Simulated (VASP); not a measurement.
Here is the system:

```
Al16Si
1.0
    5.70744     0.00000     0.00000
    0.00000     5.70744     0.00000
    0.00000     0.00000    20.00445
Al Si
16 1
Cartesian
  1.42686   1.42686   6.97539
  4.28058   1.42686   6.97539
  1.42686   4.28058   6.97539
  4.28058   4.28058   6.97539
  0.00000   0.00000   8.99328
  2.85372   0.00000   8.99328
  0.00000   2.85372   8.99328
  2.85372   2.85372   8.99328
  1.42686   1.42686  11.01117
  4.28058   1.42686  11.01117
  1.42686   4.28058  11.01117
  4.28058   4.28058  11.01117
  0.00000   0.00000  13.02906
  2.85372   0.00000  13.02906
  0.00000   2.85372  13.02906
  2.85372   2.85372  13.02906
  0.00000   0.00000  15.34089
```

These are PBE GGA, VASP's PBE PAW potentials (set 64) (plane waves; VASP 6.6.1) values and carry that method's errors. Settings: PREC = Normal, EDIFF = 1E-5, 400 eV cut-off, 5×5×1 Γ-centred mesh, first-order Methfessel-Paxton smearing of 0.10 eV, potentials Al Si.

Question: The ions are relaxed with the starting fourfold symmetry kept, so Si stays on top of an Al atom and can't slide to another site, even if that lies lower. Give the cell that the relaxation ends in.

Answer: 
```
Al16Si
1.0
    5.70744     0.00000     0.00000
    0.00000     5.70744     0.00000
    0.00000     0.00000    20.00445
Al Si
16 1
Direct
  0.24658   0.24658   0.34301
  0.75342   0.24658   0.34301
  0.24658   0.75342   0.34301
  0.75342   0.75342   0.34301
  0.00000   0.00000   0.44782
  0.50000   0.00000   0.44791
  0.00000   0.50000   0.44791
  0.50000   0.50000   0.44362
  0.25667   0.25667   0.55177
  0.74333   0.25667   0.55177
  0.25667   0.74333   0.55177
  0.74333   0.74333   0.55177
  0.00000   0.00000   0.63445
  0.50000   0.00000   0.67753
  0.00000   0.50000   0.67753
  0.50000   0.50000   0.65908
  0.00000   0.00000   0.75191
```

Question: How much energy does the relaxation gain?

Answer: The energy (σ→0) changes by -36.5 meV/atom, in 17 ionic steps.

The cell is a thin slab with vacuum, built from Al (fcc): (100) face, Si adsorbed.
